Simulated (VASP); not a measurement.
These are LDA (Ceperley-Alder, Perdew-Zunger), VASP's LDA PAW potentials (set 64) (plane waves; VASP 6.6.1) values and carry that method's errors.

The input files of a VASP run:

INCAR:
```
EDIFFG=-0.02   ! ionic stop
ENCUT=400
PREC=Accurate
NSW=60   ! most ionic steps
ISMEAR=0   ! Gaussian
LASPH=T
SYSTEM=HgS
NELM=100   ! most electronic steps
LCHARG=F
EDIFF=1E-6   ! SCF stop (eV)
LREAL=F   ! projection in real space or not
IBRION=2   ! conjugate gradients
ISIF=3
LMAXMIX=6   ! l cut-off of mixed one-centre charges
ALGO=Normal
LWAVE=F
SIGMA=0.05   ! width (eV)
```

**POSCAR**
```
HgS
1
    2.0066530858    -3.4756248276    -0.0000000000
    2.0066530858     3.4756248276     0.0000000000
   -0.0000000000     0.0000000000     9.3762961291
Hg S
3 3
Direct
  0.6840689710   1.0000000000   0.6666670000
  1.0000000000   0.6840689710   0.3333330000
  0.3159310290   0.3159310290   0.0000000000
  0.5240921367   0.0000000000   0.1666670000
  0.0000000000   0.5240921367   0.8333330000
  0.4759078633   0.4759078633   0.5000000000
```

### KPOINTS
```
Automatic mesh
0
G
  6 6 2
0 0 0
```

POTCAR, in this order: Hg S (LDA.64 set). Program: vasp_std.

Output of the run:

OUTCAR:
```
 ion  position               nearest neighbor table
   1  0.684  0.000  0.667-   5 2.41   6 2.41   5 2.90   6 2.90   5 3.18   6 3.18   3 3.82   2 3.82
  LATTYP: Found a hexagonal cell.
 ALAT       =     4.0133059376
 C/A-ratio  =     2.3363023589
 Subroutine PRICEL returns:
 Original cell was already a primitive cell.
 Subroutine GETGRP returns: Found  6 space group operations
The static configuration has the point symmetry C_2 .
 The point group associated with its full space group is D_3 .
The dynamic configuration has the point symmetry C_2 .
 Subroutine INISYM returns: Found  6 space group operations
 Subroutine IBZKPT returns following result:
 Found     14 irreducible k-points:

 Following reciprocal coordinates:
            Coordinates               Weight
  0.000000  0.000000  0.000000      1.000000
  0.166667  0.000000  0.000000      6.000000
  0.333333  0.000000  0.000000      6.000000
  0.500000 -0.000000  0.000000      3.000000
  0.166667  0.166667  0.000000      6.000000
  0.333333  0.166667  0.000000     12.000000
  0.333333  0.333333  0.000000      2.000000
  0.000000  0.000000  0.500000      1.000000
  0.166667  0.000000  0.500000      6.000000
  0.333333  0.000000  0.500000      6.000000
  0.500000 -0.000000  0.500000      3.000000
  0.166667  0.166667  0.500000      6.000000
  0.333333  0.166667  0.500000     12.000000
  0.333333  0.333333  0.500000      2.000000
   k-points           NKPTS =     14   k-points in BZ     NKDIM =     14   number of bands    NBANDS=     32
   number of dos      NEDOS =    301   number of ions     NIONS =      6
   total plane-waves  NPLWV =  50176
   dimension x,y,z NGX =    28 NGY =   28 NGZ =   64
   dimension x,y,z NGXF=    56 NGYF=   56 NGZF=  128
   ions per type =               3   3
   PREC   = accura    normal or accurate (medium, high low for compatibility)
   ISTART =      0    job   : 0-new  1-cont  2-samecut
   ICHARG =      2    charge: 1-file 2-atom 10-const
...
```

OSZICAR:
```
       N       E                     dE             d eps       ncg     rms          rms(c)
DAV:   1     0.351282227431E+03    0.35128E+03   -0.23056E+04   896   0.129E+03
DAV:   2    -0.397879122712E+00   -0.35168E+03   -0.34470E+03  1016   0.342E+02
DAV:   3    -0.191490019651E+02   -0.18751E+02   -0.18666E+02  1072   0.791E+01
DAV:   4    -0.193590509589E+02   -0.21005E+00   -0.20995E+00  1016   0.883E+00
DAV:   5    -0.193626624802E+02   -0.36115E-02   -0.36113E-02  1096   0.111E+00    0.188E+01
DAV:   6    -0.178855262917E+02    0.14771E+01   -0.41489E+00  1152   0.197E+01    0.142E+01
DAV:   7    -0.178877133871E+02   -0.21871E-02   -0.14992E+00  1072   0.598E+00    0.427E+00
DAV:   8    -0.178544271185E+02    0.33286E-01   -0.22632E-01  1056   0.389E+00    0.777E-01
DAV:   9    -0.178537363553E+02    0.69076E-03   -0.20766E-02  1040   0.135E+00    0.205E-01
DAV:  10    -0.178537049405E+02    0.31415E-04   -0.63630E-04  1080   0.147E-01    0.130E-01
DAV:  11    -0.178537320413E+02   -0.27101E-04   -0.81415E-04  1104   0.228E-01    0.739E-02
DAV:  12    -0.178536776880E+02    0.54353E-04   -0.22144E-04  1120   0.118E-01    0.259E-02
DAV:  13    -0.178536789490E+02   -0.12610E-05   -0.12108E-05  1000   0.159E-02    0.199E-02
DAV:  14    -0.178536788719E+02    0.77160E-07   -0.10423E-07   608   0.203E-03
   1 F= -.17853679E+02 E0= -.17853679E+02  d E =-.178537E+02
       N       E                     dE             d eps       ncg     rms          rms(c)
DAV:   1    -0.178551463671E+02   -0.14674E-02   -0.10044E-01   912   0.184E+00    0.222E-01
DAV:   2    -0.178546758281E+02    0.47054E-03   -0.21530E-03  1112   0.346E-01    0.107E-01
DAV:   3    -0.178544407187E+02    0.23511E-03   -0.20618E-04  1000   0.107E-01    0.574E-02
DAV:   4    -0.178543750032E+02    0.65716E-04   -0.97364E-05  1072   0.695E-02    0.169E-02
DAV:   5    -0.178543740768E+02    0.92639E-06   -0.12397E-05  1008   0.276E-02    0.109E-02
DAV:   6    -0.178543740204E+02    0.56368E-07   -0.74740E-07   600   0.578E-03
   2 F= -.17854374E+02 E0= -.17854374E+02  d E =-.695149E-03
       N       E                     dE             d eps       ncg     rms          rms(c)
DAV:   1    -0.178578610074E+02   -0.34869E-02   -0.37957E-01   904   0.358E+00    0.423E-01
DAV:   2    -0.178560950771E+02    0.17659E-02   -0.80465E-03  1104   0.666E-01    0.207E-01
DAV:   3    -0.178552118770E+02    0.88320E-03   -0.75256E-04   984   0.204E-01    0.113E-01
DAV:   4    -0.178549566736E+02    0.25520E-03   -0.37480E-04  1088   0.137E-01    0.333E-02
DAV:   5    -0.178549535796E+02    0.30940E-05   -0.48540E-05   984   0.542E-02    0.208E-02
DAV:   6    -0.178549533868E+02    0.19281E-06   -0.28001E-06   856   0.110E-02
   3 F= -.17854953E+02 E0= -.17854953E+02  d E =-.127451E-02
       N       E                     dE             d eps       ncg     rms          rms(c)
DAV:   1    -0.178564528258E+02   -0.14992E-02   -0.48799E-02   912   0.158E+00    0.257E-01
DAV:   2    -0.178554665916E+02    0.98623E-03   -0.31204E-03  1032   0.537E-01    0.972E-02
DAV:   3    -0.178553456976E+02    0.12089E-03   -0.29169E-04  1032   0.116E-01    0.860E-02
DAV:   4    -0.178553125762E+02    0.33121E-04   -0.49764E-05  1040   0.484E-02    0.148E-02
DAV:   5    -0.178553079248E+02    0.46514E-05   -0.19675E-05  1072   0.438E-02    0.923E-03
DAV:   6    -0.178553080920E+02   -0.16717E-06   -0.24589E-06   680   0.994E-03
   4 F= -.17855308E+02 E0= -.17855308E+02  d E =-.354705E-03
       N       E                     dE             d eps       ncg     rms          rms(c)
DAV:   1    -0.178577519400E+02   -0.24440E-02   -0.91720E-02   912   0.217E+00    0.351E-01
DAV:   2    -0.178559174867E+02    0.18345E-02   -0.58294E-03  1032   0.732E-01    0.133E-01
DAV:   3    -0.178556918964E+02    0.22559E-03   -0.54073E-04  1024   0.158E-01    0.118E-01
DAV:   4    -0.178556296724E+02    0.62224E-04   -0.92449E-05  1040   0.658E-02    0.203E-02
DAV:   5    -0.178556210363E+02    0.86360E-05   -0.36319E-05  1072   0.594E-02    0.125E-02
DAV:   6    -0.178556213698E+02   -0.33342E-06   -0.47209E-06   912   0.135E-02
   5 F= -.17855621E+02 E0= -.17855621E+02  d E =-.667983E-03
```

OUTCAR:
```
------------------------ aborting loop because EDIFF is reached ----------------------------------------
  FORCE on cell =-STRESS in cart. coord.  units (eV):
  Direction    XX          YY          ZZ          XY          YZ          ZX
  --------------------------------------------------------------------------------------
  Total        0.0837464      0.0837464      0.0758083      0.0000000     -0.0000000      0.0000000
  in kB        1.0235589      1.0235587      0.9265379      0.0000000     -0.0000000      0.0000000
  external PRESSURE =       0.9912185 kB  Pullay stress =       0.0000000 kB
  volume of cell :      131.09
      direct lattice vectors                 reciprocal lattice vectors
     2.015614504 -3.491146455  0.000000000     0.248063307 -0.143219428  0.000000000
     2.015614504  3.491146455  0.000000000     0.248063307  0.143219428 -0.000000000
     0.000000000  0.000000000  9.314479875     0.000000000  0.000000000  0.107359725
  FREE ENERGIE OF THE ION-ELECTRON SYSTEM (eV)
  ---------------------------------------------------
  free  energy   TOTEN  =       -17.8556213698 eV

  energy  without entropy=      -17.8556213698  energy(sigma->0) =      -17.85562137

 reached required accuracy - stopping structural energy minimisation
```
(Selected blocks of OUTCAR.)

### CONTCAR
```
HgS
   1.00000000000000
     2.0156145036338722   -3.4911464549705640    0.0000000000000000
     2.0156145036338722    3.4911464549705640    0.0000000000000000
     0.0000000000000000    0.0000000000000000    9.3144798752807496
  Hg              S
     3     3
Direct
     0.6832157596940893    0.0000000000000719    0.6666669999999968
     0.0000000000000719    0.6832157596940893    0.3333330000000032
     0.3167842403058388    0.3167842403058388    0.0000000000000000
     0.5222819277959079    0.0000000000001628    0.1666669999999968
     0.0000000000001628    0.5222819277959079    0.8333330000000032
     0.4777180722039294    0.4777180722039294    0.5000000000000000
```

The compound is HgS in the cinnabar structure. This run relaxes it. Symmetry was kept, so distortions that lower it aren't found. The start is the result of an earlier pass.
